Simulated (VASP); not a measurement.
Wanted: the native input for a VASP 6.6.1 run.

```
Task                               : single point
Functional                         : PBE0(alpha)
Potentials or basis                : VASP PAW PBE potentials, release 64 (Ir, S)
Cutoff                             : 520 eV
k mesh                             : 5 × 5 × 3
Occupations                        : fermi-dirac, width 0.05 eV
Spin                               : no spin polarisation
Share of exact exchange            : 0.2
Grid for exact exchange (PRECFOCK) : Fast
Exchange at q = 0                  : truncated
Further INCAR settings             : ALGO = Normal; EDIFF = 1e-06
```

Crystal: IrS.

```
Ir S
1.0
     3.48970    0.00000    0.00000
    -1.74485    3.02217    0.00000
     0.00000    0.00000    4.34569
Ir S
1 1
Direct
  0.00000 0.00000 0.50000
  0.66667 0.33333 0.00000
```

The cell was built by a generator and needn't be a form met in nature.

The input as run:

POSCAR

```
IrS
1.0
    3.4896986500      0.0000000000      0.0000000000
   -1.7448493200      3.0221676800      0.0000000000
    0.0000000000      0.0000000000      4.3456873700
Ir S
1 1
Direct
    0.0000000000      0.0000000000      0.5000000000
    0.6666666700      0.3333333300      0.0000000000
```

INCAR.step1

```
ALGO     = Normal         # electronic algorithm
EDIFF    = 1E-5           # SCF threshold, eV
ENCUT    = 520            # plane-wave cutoff, eV
GGA      = PE             # functional
ISIF     = 2              # what is computed and relaxed
ISMEAR   = -1             # smearing method
LASPH    = True           # aspherical terms in the spheres
LCHARG   = False          # write CHGCAR
LREAL    = False          # projectors in reciprocal space
LWAVE    = True           # write WAVECAR
NELM     = 60             # most SCF steps
PREC     = Accurate       # precision mode
SIGMA    = 0.05           # smearing width, eV
```

INCAR.step2

```
AEXX     = 0.2            # exact-exchange fraction
ALGO     = Normal         # electronic algorithm
EDIFF    = 1E-6           # SCF threshold, eV
ENCUT    = 520            # plane-wave cutoff, eV
GGA      = PE             # functional
HFRCUT   = -1           
ISIF     = 2              # what is computed and relaxed
ISMEAR   = -1             # smearing method
ISTART   = 1            
LASPH    = True           # aspherical terms in the spheres
LCHARG   = False          # write CHGCAR
LHFCALC  = True           # exact exchange
LREAL    = False          # projectors in reciprocal space
LWAVE    = False          # write WAVECAR
NELM     = 60             # most SCF steps
PREC     = Accurate       # precision mode
PRECFOCK = Fast         
SIGMA    = 0.05           # smearing width, eV
```

KPOINTS

```
k-points
0
Gamma
  5 5 3
```

Potentials or basis: VASP PAW PBE potentials, release 64 (Ir, S).

Run with:

```console
$ cat potpaw_PBE.64/Ir/POTCAR potpaw_PBE.64/S/POTCAR > POTCAR
$ cp INCAR.step1 INCAR
$ mpirun -np 1 vasp_std > vasp.out
$ cp INCAR.step2 INCAR
$ mpirun -np 1 vasp_std > vasp.out
```

It gave:

- Pressure: -31.9 GPa
- Band gap on the k mesh: none (metal or under the smearing width)

Caveat: the k mesh is coarse (spacing up to 0.48 Å⁻¹), so the values aren't converged, least of all with exact exchange; the pressure on the cell as given is tens of GPa; the PAW data sets were made with another functional, which shifts forces and pressure a little.

It took 92 s on 1 thread of Intel(R) Xeon(R) 6975P-C (Granite Rapids), with other jobs on the host, peak memory 0.17 GiB.
